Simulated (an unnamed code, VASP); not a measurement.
# GaP in two plane-wave programs, part 2 of 2

One calculation is typed for both programs; each brings its own data sets. How far apart do they land? The cell is generated by rule, not measured, and may not be a known phase. Of the first pair: The structure shown is the start of the unnamed-code relaxation below; VASP solves that cell, so the two are compared at the walk's first step.

VASP 6.6.1 and the unnamed code.

So far: The structure; the unnamed code: relaxation, r2SCAN; VASP: single point, r2SCAN, start cell, pair 1.

**3. VASP: single point, r2SCAN, start cell, pair 1 (continued)**

Level of this step: r2SCAN; plane waves and PAW (Ga_d, P); invented cell (VASP).

Numbers of over 12 decimals in the logs are rounded to 6 here.

OUTCAR, selected parts (step 3):

```text
ion  position               nearest neighbor table
   1  0.000  0.000  0.000-   4 2.31   6 2.47   6 2.47   6 2.47
   2  0.333  0.667  0.333-   5 2.31   4 2.47   4 2.47   4 2.47
   3  0.667  0.333  0.667-   6 2.31   5 2.47   5 2.47   5 2.47
   4  0.000  0.000  0.250-   1 2.31   2 2.47   2 2.47   2 2.47
   5  0.333  0.667  0.583-   2 2.31   3 2.47   3 2.47   3 2.47
   6  0.667  0.333  0.917-   3 2.31   1 2.47   1 2.47   1 2.47

  LATTYP: Found a hexagonal cell.
 ALAT       =     4.0660000000
 C/A-ratio  =     2.2755489424

 Subroutine GETGRP returns: Found  6 space group operations
 (whereof  6 operations were pure point group operations)

The static configuration has the point symmetry C_3v.

 Found     24 irreducible k-points:

   k-points           NKPTS =     24   k-points in BZ     NKDIM =     24   number of bands    NBANDS=     33

   dimension x,y,z NGX =    28 NGY =   28 NGZ =   64
   dimension x,y,z NGXF=    56 NGYF=   56 NGZF=  128

   ENCUT  =  440.0 eV  32.34 Ry    5.69 a.u.   6.95  6.95 15.82*2*pi/ulx,y,z

   NELECT =      54.0000    total number of electrons

 k-points in reciprocal lattice and weights: Automatic mesh
   0.00000000  0.00000000  0.00000000       0.007
   0.16666667  0.00000000  0.00000000       0.042
   0.33333333  0.00000000  0.00000000       0.042
   0.50000000  0.00000000  0.00000000       0.021
   0.16666667  0.16666667  0.00000000       0.042
   0.33333333  0.16666667  0.00000000       0.083
   0.33333333  0.33333333  0.00000000       0.014
   0.00000000  0.00000000  0.25000000       0.014
   0.16666667  0.00000000  0.25000000       0.042
[...]
0.33333333  0.16666667  0.50000000       0.083
   0.33333333  0.33333333  0.50000000       0.014

 average (electrostatic) potential at core
       1 -70.9859       2 -70.9859       3 -70.9858       4 -87.2552       5 -87.2552
       6 -87.2552

 E-fermi :   4.2293

 k-point     1 :       0.0000    0.0000    0.0000
  band No.  band energies     occupation
    ...
     23       2.5037      2.00000
     24       2.5037      2.00000
     25       3.5681      2.00000
     26       3.5681      2.00000
     27       3.6581      2.00000
     28       5.0697      0.00000
     29       5.0789      0.00000
     30       5.0791      0.00000
     31       7.4911      0.00000
     32       7.4911      0.00000
    ...

 k-point     2 :       0.1667    0.0000    0.0000
  band No.  band energies     occupation
    ...
     23       1.6701      2.00000
     24       1.8203      2.00000
     25       2.5704      2.00000
     26       3.1028      2.00000
     27       3.2116      2.00000
     28       6.1535      0.00000
     29       6.3003      0.00000
     30       6.3072      0.00000
     31       8.0911      0.00000
     32       8.2115      0.00000
    ...

 k-point     3 :       0.3333    0.0000    0.0000
  band No.  band energies     occupation
    ...
     23       1.1464      2.00000
     24       1.2150      2.00000
     25       2.2174      2.00000
     26       2.2321      2.00000
     27       2.4232      2.00000
     28       5.6973      0.00000
     29       6.5303      0.00000
     30       6.6459      0.00000
     31       7.0139      0.00000
     32       8.9859      0.00000
    ...

  Total       -7.8887205     -7.8887192      1.5163900      0.0000000      0.0000000      0.0000000
  in kB      -95.4109573    -95.4109415     18.3401374      0.0000000      0.0000000      0.0000000
  external PRESSURE =     -57.4939205 kB  Pullay stress =       0.0000000 kB

  energy-cutoff  :      440.00
  volume of cell :      132.47
      direct lattice vectors                 reciprocal lattice vectors
     4.066000000  0.000000000  0.000000000     0.245941958  0.141994667  0.000000000
    -2.033000000  3.521259000  0.000000000     0.000000000  0.283989334  0.000000000
     0.000000000  0.000000000  9.252382000     0.000000000  0.000000000  0.108080276

 POSITION                                       TOTAL-FORCE (eV/Angst)
 -----------------------------------------------------------------------------------
      0.00000      0.00000      0.00000        -0.000000      0.000000     -0.535976
     -0.00000      2.34751      3.08413         0.000000     -0.000000     -0.535976
      2.03300      1.17375      6.16826        -0.000000     -0.000000     -0.535976
      0.00000      0.00000      2.31310         0.000000      0.000000      0.535976
     -0.00000      2.34751      5.39722         0.000000      0.000000      0.535976
      2.03300      1.17375      8.48135         0.000000     -0.000000      0.535976
 -----------------------------------------------------------------------------------
    total drift:                                0.000012      0.000012      0.015278

  FREE ENERGIE OF THE ION-ELECTRON SYSTEM (eV)
  ---------------------------------------------------
  free  energy   TOTEN  =       -63.9137891256 eV

  energy  without entropy=      -63.9137891256  energy(sigma->0) =      -63.91378913

 total charge
# of ion       s       p       d       tot
------------------------------------------
    1        0.829   0.760  10.002  11.591
    2        0.829   0.760  10.002  11.591
    3        0.829   0.760  10.002  11.591
    4        1.015   1.489   0.000   2.504
    5        1.015   1.489   0.000   2.504
    6        1.015   1.489   0.000   2.504
--------------------------------------------------
tot          5.531   6.749  30.006  42.285

[... 3 further parts left out ...]
```

The run ends at a pressure of -5.75 GPa, with forces up to 0.54 eV/Å.

**4. Side by side**

Known differences besides the potentials themselves: VASP keeps PBE cores, the unnamed code makes them for the functional; fixed occupations in the unnamed code, narrow Gaussian smearing in VASP; the cutoff is 500 eV in the unnamed code and 440 eV in VASP. Total energies have different zeros and are not compared.

Forces (eV/Å; atoms numbered as in POSCAR):

```tsv
atom	unnamed code x, y, z	VASP x, y, z
Ga1	0.000, 0.000, -0.541	0.000, 0.000, -0.536
Ga2	0.000, 0.000, -0.541	0.000, 0.000, -0.536
Ga3	0.000, 0.000, -0.541	0.000, 0.000, -0.536
P4	0.000, 0.000, 0.541	0.000, 0.000, 0.536
P5	0.000, 0.000, 0.541	0.000, 0.000, 0.536
P6	0.000, 0.000, 0.541	0.000, 0.000, 0.536
```

The forces differ by 2.7 meV/Å r.m.s., which is 0.9 % of the r.m.s. force of 0.309 eV/Å (both taken over all components).

**5. The unnamed code: relaxation, r2SCAN**

This run makes the geometry at which the two programs are then compared.

The structure compared here is the end of the unnamed-code relaxation.

This is the run of step 2 again, met here at its other cell.

**6. VASP: single point, r2SCAN, cell relaxed in part, pair 2**

The same cell, functional and mesh now go to VASP, with its own data sets.

The input, INCAR:

```
SYSTEM = GaP
PREC = Accurate
ENCUT = 550
EDIFF = 1E-06
NELM = 120
ISMEAR = 0
SIGMA = 0.01
LREAL = .FALSE.
ALGO = Normal
METAGGA = R2SCAN
LASPH = .TRUE.
NBANDS = 33
LORBIT = 11
LWAVE = .FALSE.
LCHARG = .FALSE.
ISIF = 2
GGA_COMPAT = .FALSE.
EFERMI = MIDGAP
LMIXTAU = .TRUE.
KPAR = 2
```

The input, POSCAR:

```
GaP
1.0
    4.0660000000      0.0000000000      0.0000000000
   -2.0330000000      3.5212592918      0.0000000000
    0.0000000000      0.0000000000      9.2451130923
Ga P
3 3
Direct
    0.0000000000      0.0000000000      0.9971784017
    0.3333333333      0.6666666667      0.3305117350
    0.6666666667      0.3333333333      0.6638450684
    0.0000000000      0.0000000000      0.2528215983
    0.3333333333      0.6666666667      0.5861549316
    0.6666666667      0.3333333333      0.9194882650
```

The input, KPOINTS:

```
Automatic mesh
0
Gamma
6 6 4
0 0 0
```

PAW data sets: Ga_d and P (PBE family, release 64).

Run with:

```sh
$ mpirun -np 2 vasp_std
```

Log:

```text
[banner, memory and clock lines left out]
running    2 mpi-ranks, on    1 nodes
[...]
[... a notice as in an earlier step ...]

 LDA part: xc-table for (None), standard interpolation
 POSCAR, INCAR and KPOINTS ok, starting setup
[...]
entering main loop
       N       E                     dE             d eps       ncg     rms          rms(c)
DAV:   1     0.381301256609E+03    0.38130E+03   -0.27462E+04  1640   0.246E+03
DAV:   2    -0.122803592712E+02   -0.39358E+03   -0.38470E+03  1712   0.559E+02
DAV:   3    -0.682110911495E+02   -0.55931E+02   -0.55182E+02  1871   0.160E+02
DAV:   4    -0.708274496304E+02   -0.26164E+01   -0.26067E+01  1999   0.356E+01
[...]
DAV:  21    -0.639584995757E+02   -0.44696E-05   -0.10429E-06  1072   0.771E-03    0.204E-02
DAV:  22    -0.639585038830E+02   -0.43073E-05   -0.27764E-06  1288   0.104E-02    0.570E-03
DAV:  23    -0.639585041435E+02   -0.26054E-06   -0.57208E-07   861   0.476E-03
   1 F= -.63958504E+02 E0= -.63958504E+02  d E =0.000000E+00
```

OUTCAR, selected parts (step 6):

```text
  Total       -7.5090836     -7.5090836     -0.0576051     -0.0000000      0.0000000      0.0000000
  in kB      -90.8907974    -90.8907974     -0.6972584     -0.0000000      0.0000000      0.0000000
  external PRESSURE =     -60.8262844 kB  Pullay stress =       0.0000000 kB

 POSITION                                       TOTAL-FORCE (eV/Angst)
 -----------------------------------------------------------------------------------
      0.00000      0.00000      9.21903        -0.000000      0.000000     -0.000947
     -0.00000      2.34751      3.05562        -0.000000     -0.000000     -0.000947
      2.03300      1.17375      6.13732        -0.000000      0.000000     -0.000947
      0.00000      0.00000      2.33736         0.000000      0.000000      0.000947
     -0.00000      2.34751      5.41907         0.000000     -0.000000      0.000947
      2.03300      1.17375      8.50077         0.000000      0.000000      0.000947
 -----------------------------------------------------------------------------------
    total drift:                                0.000001     -0.000000     -0.020318

  FREE ENERGIE OF THE ION-ELECTRON SYSTEM (eV)
  ---------------------------------------------------
  free  energy   TOTEN  =       -63.9585041435 eV

  energy  without entropy=      -63.9585041435  energy(sigma->0) =      -63.95850414

[... 1 part as in an earlier step ...]

[... 2 further parts left out ...]
[key lines of the parts left out:]
E-fermi :   4.2657
```

The run ends at a pressure of -6.08 GPa, with forces up to 9.5e-4 eV/Å.

**7. Differences**

What differs besides the data sets and the points named for the pairs above, as far as they apply: the cutoff is 500 eV in the unnamed code and 550 eV in VASP; the unnamed code's pressure holds a Pulay correction, VASP's none. Total energies have different zeros and are not compared.

Both answers:

```tsv
quantity	unnamed code	VASP	difference
pressure (GPa)	-6.00	-6.08	+0.08
gap on the k mesh (eV)	0.845	0.838	+0.007
```

A gap on the mesh is an upper bound, since the band edges may lie between its points.

**8. Summary of results**

| Item | Value |
| --- | --- |
| r.m.s. force difference (single point, r2SCAN, start cell, pair 1) | 0.86 % of the r.m.s. force |
| difference in gap on the k mesh (single point, r2SCAN, cell relaxed in part, pair 2) | 0.0074 eV |

**Reading.** The r.m.s. force difference is 0.86 % of the r.m.s. force (single point, r2SCAN, start cell, pair 1), within the 3 % picked in this series as the mark of a large difference. How closely two codes agree says nothing of how well the functional describes the real material.

[Lines on the potential files, build, host, timing and source positions are cut from VASP's logs without a mark.]

[Logs are printed without paths, hosts, clocks, repeated set-up lines and the standing remarks that a program may print on its own settings, such as how far it seeks lower states.]

[Hosts, paths, dates, database ids (printed as entryN), source tags and the programs' standing remarks are cut or masked in the printed files.]

[VASP runs that did not converge can be left out without a line of their own.]
